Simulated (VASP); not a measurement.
VASP runs on FeF$_{3}$ (space group R-3c) share one base input (PBEsol GGA, plane waves, VASP's PBE PAW potentials (set 64)) and change the settings named in each case.

### POSCAR
```
FeF3
1
    2.5970930000     1.4994330000     4.4449810000
   -2.5970930000     1.4994330000     4.4449810000
    0.0000000000    -2.9988650000     4.4449810000
Fe F
2 6
Direct
  0.5000000000   0.5000000000   0.5000000000
  0.0000000000   0.0000000000   0.0000000000
  0.3393000000   0.1607000000   0.7500000000
  0.7500000000   0.3393000000   0.1607000000
  0.1607000000   0.7500000000   0.3393000000
  0.6607000000   0.8393000000   0.2500000000
  0.2500000000   0.6607000000   0.8393000000
  0.8393000000   0.2500000000   0.6607000000
```

File KPOINTS:
```
K-points
0
Gamma
  3 3 3
```

INCAR:
```
! general
SYSTEM   =  FeF3
PREC     =  Accurate
ENCUT    =  400
LREAL    =  .FALSE.   ! projection in real space or not
LASPH    =  .TRUE.   ! aspherical one-centre terms

! electronic loop
EDIFF    =  1E-6
NELM     =  100
ALGO     =  Normal   ! blocked Davidson
LMAXMIX  =  4   ! l cut-off of mixed one-centre charges

! smearing
ISMEAR   =  -1
SIGMA    =  0.1   ! width (eV)

! functional
GGA      =  PS   ! PBEsol

! spin
ISPIN    =  2   ! spin-polarised
MAGMOM   =  2*4.0 6*0.0

! ions
ISIF     =  2   ! forces and stress, cell fixed

! output
LWAVE    =  .FALSE.
LCHARG   =  .FALSE.
LORBIT   =  11
```

POTCAR, in this order: Fe F (PBE.64 set). Program: vasp_std.

| change | E(σ→0) (eV/atom) | pressure (GPa) | largest force (eV/Å) | moment (μB) | −TS (eV) |
|---|---|---|---|---|---|
| base run | -5.7664 | -9.16 | 0.051 | 9.49 | -0.0670 |
| GGA removed, POTCAR Fe F (LDA.64 set) | -6.0285 | -14.78 | 0.137 | 9.19 | -0.1083 |
| KPOINTS 6×6×6 Γ-centred mesh | -5.7596 | -9.17 | 0.065 | 9.52 | -0.0945 |
| LDAU = .TRUE., LDAUJ = 0 0, LDAUL = 2 -1, LDAUTYPE = 2, LDAUU = 8.0 0 | -5.3390 | -14.88 | 0.154 | 10.00 | 0.0000 |
 Energies of different potentials or functionals have different zeros.  The moments were started parallel, and other spin orders were not tried in this run. At 400 eV the pressure can carry a Pulay error.

Left out are runs that ran out of time, are held back, or changed the cell or the kind of run, fixed moments of cells without a moment, rows past the twelfth, gaps on odd meshes, pressures of charged cells and columns that move by less than the noise.

The structure comes from a measured FeF3 entry of the Crystallography Open Database, whose conditions weren't checked. The cell was not relaxed at this level, forces remain on its atoms.
